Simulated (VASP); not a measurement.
Given:

```
AgInTe2
1.0
   -3.24950     3.24950     6.43211
    3.24950    -3.24950     6.43211
    3.24950     3.24950    -6.43211
In Ag Te
2 2 4
Direct
  0.50000   0.50000   0.00000
  0.25000   0.75000   0.50000
  0.00000   0.00000   0.00000
  0.75000   0.25000   0.50000
  0.37500   0.37125   0.49625
  0.62875   0.12500   0.00375
  0.87500   0.87875   0.50375
  0.12125   0.62500   0.99625
```

The numbers are results of r2SCAN meta-GGA, VASP's PBE PAW potentials (set 64) (plane waves; VASP), not measurements. Settings: 400 eV cut-off, 6×6×6 Γ-centred mesh, tetrahedra with Blöchl corrections, potentials In_d Ag Te.

The cores are frozen, which limits the accuracy of field gradients.

### Question
Give the principal components of the electric field gradient (V/Å²) and the asymmetry η at each nucleus.

### Answer

```
atom    Vxx   Vyy     Vzz     η
----  -----  ----  ------  ----
In1     0.9   0.9    -1.8  0.00
In2     0.9   0.9    -1.8  0.00
Ag3    -3.8  -3.8     7.6  0.00
Ag4    -3.8  -3.8     7.6  0.00
Te5   212.5  36.9  -249.4  0.70
Te6   212.5  36.9  -249.4  0.70
Te7   212.5  36.9  -249.4  0.70
Te8   212.5  36.9  -249.4  0.70
```

The structure comes from a computed database's InAgTe2 entry (I-42d); how it stands against other phases isn't given here. It was relaxed first.
